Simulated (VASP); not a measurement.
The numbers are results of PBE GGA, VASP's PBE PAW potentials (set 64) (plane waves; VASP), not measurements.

A VASP calculation is set up with these files.

### POSCAR
```
Ga32As31N
1.0
 11.5222104212   0.0000000000   0.0000000000
  0.0000000000  11.5222104212   0.0000000000
  0.0000000000   0.0000000000  11.5222104212
Ga As N
32 31 1
Cart
  5.7611052106   0.0000000000   0.0000000000
  8.6416578159   2.8805526053   0.0000000000
  8.6416578159   0.0000000000   2.8805526053
  0.0000000000   0.0000000000   0.0000000000
  2.8805526053   2.8805526053   0.0000000000
  5.7611052106   5.7611052106   0.0000000000
  8.6416578159   8.6416578159   0.0000000000
  2.8805526053   0.0000000000   2.8805526053
  5.7817414895   2.9306972651   2.8944944799
  8.5911559676   5.7174936442   2.8875120204
  5.7611052106   0.0000000000   5.7611052106
  8.5982997381   2.8583377836   5.7188647872
  8.6416578159   0.0000000000   8.6416578159
  0.0000000000   5.7611052106   0.0000000000
  2.8805526053   8.6416578159   0.0000000000
  0.0000000000   2.8805526053   2.8805526053
  2.8805526053   5.7611052106   2.8805526053
  5.7611052106   8.6416578159   2.8805526053
  0.0000000000   0.0000000000   5.7611052106
  2.8805526053   2.8805526053   5.7611052106
  5.7397775991   5.7651725509   5.7217683842
  8.6416578159   8.6416578159   5.7611052106
  2.8805526053   0.0000000000   8.6416578159
  5.7611052106   2.8805526053   8.6416578159
  8.6416578159   5.7611052106   8.6416578159
  0.0000000000   8.6416578159   2.8805526053
  0.0000000000   5.7611052106   5.7611052106
  2.8805526053   8.6416578159   5.7611052106
  0.0000000000   2.8805526053   8.6416578159
  2.8805526053   5.7611052106   8.6416578159
  5.7611052106   8.6416578159   8.6416578159
  0.0000000000   8.6416578159   8.6416578159
  7.2013815133   1.4402763027   1.4402763027
 10.0819341186   4.3208289080   1.4402763027
 10.0819341186   1.4402763027   4.3208289080
  1.4402763027   1.4402763027   1.4402763027
  4.3208289080   4.3208289080   1.4402763027
  7.2013815133   7.2013815133   1.4402763027
 10.0819341186  10.0819341186   1.4402763027
  4.3208289080   1.4402763027   4.3208289080
 10.0819341186   7.2013815133   4.3208289080
  7.2013815133   1.4402763027   7.2013815133
 10.0819341186   4.3208289080   7.2013815133
 10.0819341186   1.4402763027  10.0819341186
  1.4402763027   7.2013815133   1.4402763027
  4.3208289080  10.0819341186   1.4402763027
  1.4402763027   4.3208289080   4.3208289080
  4.3208289080   7.2013815133   4.3208289080
  7.2013815133  10.0819341186   4.3208289080
  1.4402763027   1.4402763027   7.2013815133
  4.3208289080   4.3208289080   7.2013815133
  7.2013815133   7.2013815133   7.2013815133
 10.0819341186  10.0819341186   7.2013815133
  4.3208289080   1.4402763027  10.0819341186
  7.2013815133   4.3208289080  10.0819341186
 10.0819341186   7.2013815133  10.0819341186
  1.4402763027  10.0819341186   4.3208289080
  1.4402763027   7.2013815133   7.2013815133
  4.3208289080  10.0819341186   7.2013815133
  1.4402763027   4.3208289080  10.0819341186
  4.3208289080   7.2013815133  10.0819341186
  7.2013815133  10.0819341186  10.0819341186
  1.4402763027  10.0819341186  10.0819341186
  7.1522623302   4.2840730567   4.3356464706
```

**INCAR**
```
SYSTEM = Ga32As31N
PREC = Normal
ENCUT = 400
EDIFF = 1E-5
NELM = 100
ALGO = Fast
LREAL = Auto
LASPH = .TRUE.
ISMEAR = 0
SIGMA = 0.05
GGA = PE
LMAXMIX = 4
LWAVE = .TRUE.
LCHARG = .FALSE.
NELMIN = 4
ISYM = 0
NELECT = 258.0
IBRION = 2
ISIF = 2
NSW = 60
EDIFFG = -0.03
```

KPOINTS:
```
Automatic mesh
0
Gamma
1 1 1
0 0 0
```

POTCAR, in this order: Ga As N (PBE.64 set). Program: vasp_gam.

**Question.** What will the output report for the number of irreducible k-points (NKPTS), largest plane-wave count, FFT grid (NGX, NGY, NGZ)?

**Answer.** 
| Item | Result |
|---|---|
| number of irreducible k-points (NKPTS) | 1 |
| largest plane-wave count | 13913 |
| FFT grid (NGX, NGY, NGZ) | 56 × 56 × 56 |

The cell is a supercell with a defect, built from GaAs (zinc blende): N_As, charge -2. The run is not spin-polarised, so no state with unpaired spins was tried.
